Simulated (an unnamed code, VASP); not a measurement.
# AlN: VASP beside the unnamed code

One calculation is typed for both programs; each brings its own data sets. How far apart do they land? The structure shown is the end of the unnamed-code relaxation below.

Main program and level: unnamed code; plane waves, with VASP 6.6.1 beside it; PBEsol.

**1. The structure**

Symmetry: Fm-3m, No. 225, cubic system. The conventional cell has a = 4.045 Å, b = 4.045 Å, c = 4.045 Å, α = 90.00°, β = 90.00°, γ = 90.00°. Nearest to Al lie 6 N at 2.02 Å. N has 6 Al at 2.02 Å nearest. Farther neighbours and most contacts between anions are not listed.

Coordinates:

```
Al N
1.0
     2.85990    0.00000    0.00000
     0.00000    2.85990    0.00000
     0.00000    0.00000    4.04451
Al N
2 2
Direct
  0.00000 0.00000 0.00000
  0.50000 0.50000 0.50000
  0.00000 0.00000 0.50000
  0.50000 0.50000 0.00000
```

**2. The unnamed code: relaxation, PBEsol**

The unnamed code runs on its PAW soft_1 files.

This run makes the geometry at which the two programs are then compared.

Contents of input.yaml:

```yaml
crystal:
  lattice:
    - [2.859901, 0.0, 0.0]
    - [0.0, 2.859901, 0.0]
    - [0.0, 0.0, 4.04451]
  atoms:
    - { symbol: Al, position: [0.0, 0.0, 0.0] }
    - { symbol: Al, position: [0.5, 0.5, 0.5] }
    - { symbol: "N", position: [0.0, 0.0, 0.5] }
    - { symbol: "N", position: [0.5, 0.5, 0.0] }
kpoints:
  mp_grid: { grid: [10, 10, 7] }
scf:
  occupations: { method: fermi_dirac, width: 0.02 }
hamiltonian:
  xc: pbesol
  pseudopotentials: { kind: paw, paw: { folder: soft_1 }, xc_functional: pbe }
basis:
  ecutwfc: 600
output:
  forces: true
  stress: true
relax:
  f_tol: 0.005
  max_steps: 70
  cell: { stress_tol: 0.02, p_target: 0, fix: [a, b, alpha, beta, gamma] }
```

The run is started by

```
dft run input.yaml --threads 8 --pin off --max-ram 18432MiB --backend cpu --events-out ev --progress --plain --runs-dir out
```

Numbers of over 12 decimals in the logs are rounded to 6 here.

The log of the run:

```text
Engine: dft, aarch64-unknown-linux-gnu
Pseudopotentials: kind: paw
Pseudopotential: Al, paw, valence charge 3, recommended cutoff 420 eV (normal), soft_1/Al.paw
Pseudopotential: N, paw, valence charge 5, recommended cutoff 420 eV (normal), soft_1/N.paw
Functional definition: PBEsol
  exchange = pbesol_x
  correlation = pbesol_c
Crystal: 4 atoms, lattice volume = 33.080 Å³
Basis set: ecut = 600 eV, 1093 PW (Γ), exchange–correlation on 48×48×72 points (8 copies of the dense FFT grid, shifted against one another)
Bands: 12, of which v1, the nominal top of the filled ones, is band 8 counted from 1 (7 counted from 0)
Symmetry: 32 space group operations
Space group: Fm-3m (ITA 225), of the structure as read, at distance tolerance 3.2e-5 Å
k-points: 84 of 700
Non-local potential: Al, projectors of the file, l = 0: 2, l = 1: 2, l = 2: 1
Non-local potential: N, projectors of the file, l = 0: 2, l = 1: 2, l = 2: 1
PAW form: soft (Blöchl's): semilocal exchange-correlation on the pseudo side does not see the compensation charge
PAW frozen core: Al, regenerated for the run's functional, and the local potential with it (the file was generated under x = pbe(κ = 0.804, μ = 0.219515), c = pbe(β = 0.066725))
PAW frozen core: N, regenerated for the run's functional, and the local potential with it (the file was generated under x = pbe(κ = 0.804, μ = 0.219515), c = pbe(β = 0.066725))
PAW one-centre angular grid: Al, 110 points (default); XC on 64 Gauss nodes
PAW one-centre angular grid: N, 110 points (default); XC on 64 Gauss nodes
Initial density: superposition of atomic densities (chi_scale 0.1, normalization cell, long waves kept (reshape's long-wave potential 0.00 eV rms))
Initial wavefunctions: pseudopotential atomic-orbital guess
Functional: x = pbesol(κ = 0.804, μ = 0.123457), c = pbesol(β = 0.046)
SCF iter   1: F=—  HF=-1813.450297 eV  |F-HF|=—  |Δ(HF+E_count)|=         —  Δρ=1.24e-1  dr2=5.76e0  ethr=3.10e-3  ⟨swp⟩=5.5  Hψ=5982  notcnv=0
preconditioner: auto → none  [insulator: Δε(μ)=6.451 eV  Ē_g=15.426 eV  σ=0.020 eV  W_gap=1.00  n_scr=6 (ndim 8)  ℏωp=25.8 eV  f_vac=0.000  D(μ)=0.00/eV (n_scr^D=0)  ε∞_Penn≈3.8]
SCF iter   2: F=—  HF=-1811.740210 eV  |F-HF|=—  |Δ(HF+E_count)|=    1.71e0  Δρ=6.09e-2  dr2=6.37e-1  ethr=3.10e-3  ⟨swp⟩=3.0  Hψ=2937  notcnv=0
SCF iter   3: F=—  HF=-1811.544007 eV  |F-HF|=—  |Δ(HF+E_count)|=   1.96e-1  Δρ=2.02e-2  dr2=6.63e-2  ethr=3.10e-3  ⟨swp⟩=2.3  Hψ=2167  notcnv=0
SCF iter   4: F=—  HF=-1811.519237 eV  |F-HF|=—  |Δ(HF+E_count)|=   2.48e-2  Δρ=7.30e-4  dr2=7.84e-5  ethr=4.14e-4  ⟨swp⟩=2.0  Hψ=1377  notcnv=0
SCF iter   5: F=—  HF=-1811.519233 eV  |F-HF|=—  |Δ(HF+E_count)|=   3.45e-6  Δρ=1.40e-4  dr2=3.15e-6  ethr=4.90e-7  ⟨swp⟩=2.0  Hψ=1678  notcnv=0
SCF iter   6: F=-1811.519233 eV  HF=-1811.519233 eV  |F-HF|=3.36e-9  |Δ(HF+E_count)|=   3.51e-7  Δρ=5.63e-6  dr2=8.57e-9  ethr=6.25e-10  ⟨swp⟩=2.9  Hψ=4022  notcnv=0
SCF 1 converged in 6 iterations: F = -1811.519233 eV  dr2 = 8.57e-9
  greatest PAW one-centre occupation: 0.784 electrons in one spin orbital (limit 2), on the N atom at site 3 (counted from 0), in its partial waves of l = 0
relax step   1: F+E_penalty+E_count = -1811.51923301 eV  Δ(F+E_penalty+E_count) = +0.000e0 eV  max|allowed force component| = 3.220e-30 eV/Å  Δτ_max = 0.0000 Å  P = +0.003 GPa  Ω = 33.080 Å³  fix = [a, b, alpha, beta, gamma]  reactions: a +0.003, b +0.003 GPa  (6 SCF iters, dr2 threshold 1.00e-7 eV, accepted)
Initial density: handed on by an earlier stage of this run
Initial wavefunctions: pseudopotential atomic-orbital guess (no wavefunctions were taken with the density)
iter 1 solved again at ethr=3.64e-9 eV; its pass at ethr=3.10e-3 eV (dr2=5.82e-7 eV) is discarded
SCF iter   1: F=—  HF=-1811.519253 eV  |F-HF|=—  |Δ(HF+E_count)|=         —  Δρ=6.12e-6  dr2=1.17e-8  ethr=3.64e-9  ⟨swp⟩=3.1  Hψ=9583  notcnv=0
preconditioner: auto → none  [insulator: Δε(μ)=4.550 eV  Ē_g=14.556 eV  σ=0.020 eV  W_gap=1.00  n_scr=6 (ndim 8)  ℏωp=25.8 eV  f_vac=0.000  D(μ)=0.00/eV (n_scr^D=0)  ε∞_Penn≈4.1]
SCF iter   2: F=—  HF=-1811.519233 eV  |F-HF|=—  |Δ(HF+E_count)|=   2.02e-5  Δρ=4.64e-6  dr2=3.27e-9  ethr=7.29e-11  ⟨swp⟩=2.0  Hψ=1680  notcnv=0
SCF iter   3: F=—  HF=-1811.519233 eV  |F-HF|=—  |Δ(HF+E_count)|=  5.79e-10  Δρ=1.84e-6  dr2=4.66e-10  ethr=2.04e-11  ⟨swp⟩=2.1  Hψ=1525  notcnv=0
SCF iter   4: F=—  HF=-1811.519233 eV  |F-HF|=—  |Δ(HF+E_count)|=  8.89e-11  Δρ=2.95e-7  dr2=2.74e-11  ethr=2.91e-12  ⟨swp⟩=2.0  Hψ=1511  notcnv=0
SCF iter   5: F=-1811.519233 eV  HF=-1811.519233 eV  |F-HF|=9.09e-13  |Δ(HF+E_count)|=  4.09e-12  Δρ=9.17e-8  dr2=1.59e-12  ethr=1.00e-12  ⟨swp⟩=4.7  Hψ=3512  notcnv=0
SCF 2 converged in 5 iterations: F = -1811.519233 eV  dr2 = 1.59e-12
relax step   2: F+E_penalty+E_count = -1811.51923301 eV  Δ(F+E_penalty+E_count) = -2.010e-9 eV  max|allowed force component| = 3.032e-30 eV/Å  Δτ_max = 0.0000 Å  P = +0.003 GPa  Ω = 33.080 Å³  fix = [a, b, alpha, beta, gamma]  reactions: a +0.004, b +0.004 GPa  stress off target by 2.50e-3 GPa on what of the cell is left free  SCF on the basis re-selected at this cell (its energy is not comparable with the rows above)  (5 SCF iters)
basis re-selected at this cell: Δ(F+E_penalty+E_count) = -2.010e-9 eV, ΔP = +0.000 GPa vs the last step (what re-selecting the basis moved, of the pressure what is left beyond the Pulay correction that the steps carried, after the strain that the cell walked since its last selection, with what the two solves' SCF thresholds leave and, on support functions, any second-order correction that the steps lacked; it is no m [...]
SCF converged after 5 iterations
Free energy (F): -1811.519233 eV
Harris-Foulkes:  -1811.519233 eV  (|F-HF|=9.09e-13)
Internal energy: -1811.519233 eV  (E = F + TS)
E sigma→0 (E₀):  -1811.519233 eV
Fermi energy:    13.400668 eV
--- Per-component energies (eV) ---
  E_band       = 75.892349
  E_kinetic    = 319.192462
  E_local      = -309.557799  (includes V_loc(G=0)·N_el)
  E_nonlocal   = 87.433568
  E_hartree    = 121.821508
  E_xc         = -198.942847
  E_vxc        = -217.099489  (∫ρ·V_xc dr)
  E_paw        = -1160.170056  (= ΣΔE_a)
  E_vpaw       = -47.719410  (= ΣTr[D̂ρ^β])
  E_aug_tail   = 0.000025  (compensation charges beyond the density's cutoff)
  E_ewald      = -671.390570
  E_core_change = 0.094476  (= ΣΔE_core)
  E_smearing   = -0.000000  (= −TS)
  E_closure    = -0.000000  (closes the sum)
  Σ components = -1811.519233   (vs F -1811.519233, Δ=0.00e0)
--- Forces (eV/Å), atoms counted from 1 ---
  atom   1  Al     0.00000000    -0.00000000     0.00000000
  atom   2  Al     0.00000000    -0.00000000     0.00000000
  atom   3  N     -0.00000000    -0.00000000     0.00000000
  atom   4  N      0.00000000     0.00000000     0.00000000
  max |Σ_I F_I| component: 3.55e-30 eV/Å
--- Stress (GPa, compression-positive) ---
        0.003614      -0.000000       0.000000
        0.000000       0.003614       0.000000
        0.000000       0.000000       0.002502
  P = ⅓ Tr σ = 0.0032 GPa (0.032 kbar)
--- Relaxed structure (1 steps of the walk, 1 accepted, 1 SCFs on fresh bases) ---
  F+E_penalty+E_count = -1811.51923301 eV   max|allowed force component| = 3.032e-30 eV/Å   (the final SCF, on the basis selected at the relaxed cell)
  cell:  # Å, volume = 33.0802 Å³
    - [2.859901, 0.0, 0.0]
    - [0.0, 2.859901, 0.0]
    - [0.0, 0.0, 4.04451]
  atoms:
    - { symbol: Al, position: [0.0, 0.0, 0.0] }
    - { symbol: Al, position: [0.5, 0.5, 0.500000] }
    - { symbol: N, position: [0.0, 0.0, 0.500000] }
    - { symbol: N, position: [0.5, 0.5, 0.0] }
```

Together with a second run for the bands (not shown), it took 3.1 s on 8 threads of Arm Neoverse N1, shared host.

**3. VASP: single point, PBEsol, pair 1**

The same cell, functional, mesh and smearing now go to VASP, with its own data sets.

Lines of VASP's logs that name or quote its potential files are left out.

Contents of INCAR:

```
SYSTEM = AlN
PREC = Accurate
ENCUT = 600
EDIFF = 1E-06
NELM = 120
ISMEAR = -1
SIGMA = 0.02
LREAL = .FALSE.
ALGO = Normal
GGA = PS
NBANDS = 14
LORBIT = 11
LWAVE = .FALSE.
LCHARG = .FALSE.
ISIF = 2
LASPH = .TRUE.
GGA_COMPAT = .FALSE.
EFERMI = MIDGAP
```

Contents of POSCAR:

```
AlN
1.0
    2.8599010000      0.0000000000      0.0000000000
    0.0000000000      2.8599010000      0.0000000000
    0.0000000000      0.0000000000      4.0445100000
Al N
2 2
Direct
    0.0000000000      0.0000000000      0.0000000000
    0.5000000000      0.5000000000      0.5000000000
    0.0000000000      0.0000000000      0.5000000000
    0.5000000000      0.5000000000      0.0000000000
```

Contents of KPOINTS:

```
Automatic mesh
0
Gamma
10 10 7
0 0 0
```

Potentials, in the order of the species: Al and N (PBE family, release 64).

The run is started by

```
mpirun -np 1 vasp_std
```

The log of the run:

```text
[banner, memory and clock lines left out]
running    1 mpi-ranks, on    1 nodes
 distrk:  each k-point on    1 cores,    1 groups
 distr:  one band on    1 cores,    1 groups

 POSCAR found type information on POSCAR AlN
 POSCAR found :  2 types and       4 ions
|                                                                             |
|               ----> ADVICE to this user running VASP <----                  |
|                                                                             |
|     You enforced a specific xc type in the INCAR file but a different       |
|     [... a line on the potential file left out ...]
|     I HOPE YOU KNOW WHAT YOU ARE DOING!                                     |
|                                                                             |

 LDA part: xc-table for (Slater+PW92), standard interpolation
 POSCAR, INCAR and KPOINTS ok, starting setup
 FFT: planning ... GRIDC
 FFT: planning ... GRID_SOFT
 FFT: planning ... GRID
 WAVECAR not read
 entering main loop
       N       E                     dE             d eps       ncg     rms          rms(c)
DAV:   1     0.481854513952E+02    0.48185E+02   -0.81827E+03  2408   0.115E+03
DAV:   2    -0.306181950097E+02   -0.78804E+02   -0.71102E+02  3200   0.235E+02
DAV:   3    -0.341070964154E+02   -0.34889E+01   -0.34725E+01  3276   0.511E+01
DAV:   4    -0.341297327776E+02   -0.22636E-01   -0.22633E-01  2508   0.461E+00
DAV:   5    -0.341299601327E+02   -0.22736E-03   -0.22734E-03  3210   0.477E-01    0.103E+01
DAV:   6    -0.309585051831E+02    0.31715E+01   -0.76826E+00  2970   0.224E+01    0.373E+00
DAV:   7    -0.309296038823E+02    0.28901E-01   -0.59841E-01  2862   0.607E+00    0.256E+00
DAV:   8    -0.309048201654E+02    0.24784E-01   -0.48930E-02  2658   0.215E+00    0.462E-01
DAV:   9    -0.309014942462E+02    0.33259E-02   -0.93271E-03  3120   0.777E-01    0.212E-01
DAV:  10    -0.309016509745E+02   -0.15673E-03   -0.12623E-03  2896   0.264E-01    0.148E-01
DAV:  11    -0.309015541551E+02    0.96819E-04   -0.25385E-04  2964   0.127E-01    0.260E-02
DAV:  12    -0.309015540546E+02    0.10047E-06   -0.93252E-06  2964   0.277E-02
   1 F= -.30901554E+02 E0= -.30901554E+02  d E =0.000000E+00
```

Hardware: 1 MPI rank of Intel Xeon Platinum 8375C at 2.90GHz (Ice Lake), shared host.

OUTCAR, selected parts (step 3):

```text
ion  position               nearest neighbor table
   1  0.000  0.000  0.000-   3 2.02   3 2.02   4 2.02   4 2.02   4 2.02   4 2.02   2 2.86   2 2.86
                             2 2.86   2 2.86   2 2.86   2 2.86   2 2.86   2 2.86
   2  0.500  0.500  0.500-   4 2.02   4 2.02   3 2.02   3 2.02   3 2.02   3 2.02   1 2.86   1 2.86
                             1 2.86   1 2.86   1 2.86   1 2.86   1 2.86   1 2.86
   3  0.000  0.000  0.500-   1 2.02   1 2.02   2 2.02   2 2.02   2 2.02   2 2.02
   4  0.500  0.500  0.000-   2 2.02   2 2.02   1 2.02   1 2.02   1 2.02   1 2.02

  LATTYP: Found a simple tetragonal cell.
 ALAT       =     2.8599010000
 C/A-ratio  =     1.4142132892

 Subroutine GETGRP returns: Found 16 space group operations
 (whereof 16 operations were pure point group operations)

The static configuration has the point symmetry D_4h.

 Found     84 irreducible k-points:

   k-points           NKPTS =     84   k-points in BZ     NKDIM =     84   number of bands    NBANDS=     14

   dimension x,y,z NGX =    24 NGY =   24 NGZ =   32
   dimension x,y,z NGXF=    48 NGYF=   48 NGZF=   64

   ENCUT  =  600.0 eV  44.10 Ry    6.64 a.u.   5.71  5.71  8.08*2*pi/ulx,y,z

   NELECT =      16.0000    total number of electrons

 k-points in reciprocal lattice and weights: Automatic mesh
   0.00000000  0.00000000  0.00000000       0.001
   0.10000000  0.00000000  0.00000000       0.006
   0.20000000  0.00000000  0.00000000       0.006
   0.30000000  0.00000000  0.00000000       0.006
   0.40000000  0.00000000  0.00000000       0.006
   0.50000000  0.00000000  0.00000000       0.003
   0.10000000  0.10000000  0.00000000       0.006
   0.20000000  0.10000000  0.00000000       0.011
   0.30000000  0.10000000  0.00000000       0.011
[...]
0.50000000  0.40000000  0.42857143       0.011
   0.50000000  0.50000000  0.42857143       0.003

 average (electrostatic) potential at core
       1 -68.8583       2 -68.8583       3 -57.0096       4 -57.0096

 E-fermi :  12.1481

 k-point     1 :       0.0000    0.0000    0.0000
  band No.  band energies     occupation
    ...
      4       7.0547      2.00000
      5       7.0547      2.00000
      6       9.8753      2.00000
      7       9.8753      2.00000
      8       9.8753      2.00000
      9      14.4210      0.00000
     10      15.0148      0.00000
     11      15.5321      0.00000
     12      21.8977      0.00000
     13      21.8977      0.00000
    ...

 k-point     2 :       0.1000    0.0000    0.0000
  band No.  band energies     occupation
    ...
      4       6.3477      2.00000
      5       7.1386      2.00000
      6       9.2257      2.00000
      7       9.6715      2.00000
      8       9.8442      2.00000
      9      14.7437      0.00000
     10      15.8441      0.00000
     11      15.9934      0.00000
     12      21.1555      0.00000
     13      22.0774      0.00000
    ...

 k-point     3 :       0.2000    0.0000    0.0000
  band No.  band energies     occupation
    ...
      4       4.9907      2.00000
      5       7.3829      2.00000
      6       7.8153      2.00000
      7       9.0575      2.00000
      8       9.7373      2.00000
      9      15.2777      0.00000
     10      16.9000      0.00000
     11      17.9343      0.00000
     12      20.1313      0.00000
     13      22.5014      0.00000
    ...

  Total       -0.0290891     -0.0290891     -0.0292949      0.0000000      0.0000000      0.0000000
  in kB       -1.4088781     -1.4088781     -1.4188452      0.0000000      0.0000000      0.0000000
  external PRESSURE =      -1.4122004 kB  Pullay stress =       0.0000000 kB

  energy-cutoff  :      600.00
  volume of cell :       33.08
      direct lattice vectors                 reciprocal lattice vectors
     2.859901000  0.000000000  0.000000000     0.349662453  0.000000000  0.000000000
     0.000000000  2.859901000  0.000000000     0.000000000  0.349662453  0.000000000
     0.000000000  0.000000000  4.044510000     0.000000000  0.000000000  0.247248740

 POSITION                                       TOTAL-FORCE (eV/Angst)
 -----------------------------------------------------------------------------------
      0.00000      0.00000      0.00000         0.000000     -0.000000     -0.000000
      1.42995      1.42995      2.02225         0.000000     -0.000000      0.000000
      0.00000      0.00000      2.02225         0.000000     -0.000000     -0.000000
      1.42995      1.42995      0.00000        -0.000000      0.000000     -0.000000
 -----------------------------------------------------------------------------------
    total drift:                                0.000000     -0.000000     -0.000000

  FREE ENERGIE OF THE ION-ELECTRON SYSTEM (eV)
  ---------------------------------------------------
  free  energy   TOTEN  =       -30.9015540546 eV

  energy  without entropy=      -30.9015540546  energy(sigma->0) =      -30.90155405

 total charge
# of ion       s       p       d       tot
------------------------------------------
    1        0.319   0.408   0.000   0.727
    2        0.319   0.408   0.000   0.727
    3        1.210   2.633   0.000   3.843
    4        1.210   2.633   0.000   3.843
--------------------------------------------------
tot          3.057   6.081   0.000   9.139

[... 3 further parts left out ...]
```

The run ends at a pressure of -0.14 GPa.

**4. Differences**

Known differences besides the potentials themselves: the unnamed code makes its cores anew for this functional, VASP keeps those of its PBE data sets; the unnamed code's pressure holds a Pulay correction, VASP's none. Total energies have different zeros and are not compared.

Both answers:

| quantity | unnamed code | VASP | difference |
| --- | --- | --- | --- |
| pressure (GPa) | 0.00 | -0.14 | +0.14 |
| gap on the k mesh (eV) | 4.550 | 4.546 | +0.004 |

A gap on the mesh is an upper bound, since the band edges may lie between its points.

**5. The unnamed code: relaxation, PBEsol**

This run makes the geometry at which the two programs are then compared. The cell compared in this pair holds 32.27 Å³, against 33.08 Å³ for the pair before.

The structure compared here is the end of the unnamed-code relaxation.

input.yaml, as its differences from that of step 2:

```diff
@@ -2,5 +2,5 @@
   lattice:
-    - [2.859901, 0.0, 0.0]
-    - [0.0, 2.859901, 0.0]
-    - [0.0, 0.0, 4.04451]
+    - [2.80270298, 0.0, 0.0]
+    - [0.0, 2.80270298, 0.0]
+    - [0.0, 0.0, 4.09304412]
   atoms:
@@ -22,2 +22,6 @@
   stress: true
+  write_density: true
+  write_potential: true
+  elf: true
+  volumetric_format: npy
 relax:
```

The run is started by

```
dft run input.yaml --threads 8 --pin off --max-ram 18432MiB --backend cpu --events-out ev --progress --plain --runs-dir out
```

The log of the run:

```text
[...]
Crystal: 4 atoms, lattice volume = 32.151 Å³
Basis set: ecut = 600 eV, 1073 PW (Γ), exchange–correlation on 48×48×72 points (8 copies of the dense FFT grid, shifted against one another)
Bands: 12, of which v1, the nominal top of the filled ones, is band 8 counted from 1 (7 counted from 0)
Symmetry: 32 space group operations
[...]
k-points: 84 of 700
[...]
--- Relaxed structure (3 steps of the walk, 3 accepted, 1 SCFs on fresh bases) ---
[...]
cell:  # Å, volume = 32.2694 Å³
    - [2.80270298, 0, 0]
    - [0, 2.80270298, 0]
    - [0, 0, 4.108053]
  atoms:
    - { symbol: Al, position: [0, 0, 0] }
    - { symbol: Al, position: [0.500000, 0.500000, 0.5] }
    - { symbol: N, position: [0, 0, 0.5] }
    - { symbol: N, position: [0.500000, 0.500000, 0] }
[key lines of the parts left out:]
SCF converged after 5 iterations
Free energy (F): -1811.474835 eV
Fermi energy:    13.892701 eV
P = ⅓ Tr σ = 7.4953 GPa (74.953 kbar)
```

Together with a second run for the bands (not shown), it took 4.3 s on 8 threads of Arm Neoverse N1, shared host.

[end of part 1 of 2]

[Lines on the potential files, build, host, timing and source positions are cut from VASP's logs without a mark.]

[Logs are printed without paths, hosts, clocks, repeated set-up lines and the standing remarks that a program may print on its own settings, such as how far it seeks lower states.]

[Hosts, paths, dates, database ids (printed as entryN), source tags and the programs' standing remarks are cut or masked in the printed files.]

[VASP runs that did not converge can be left out without a line of their own.]
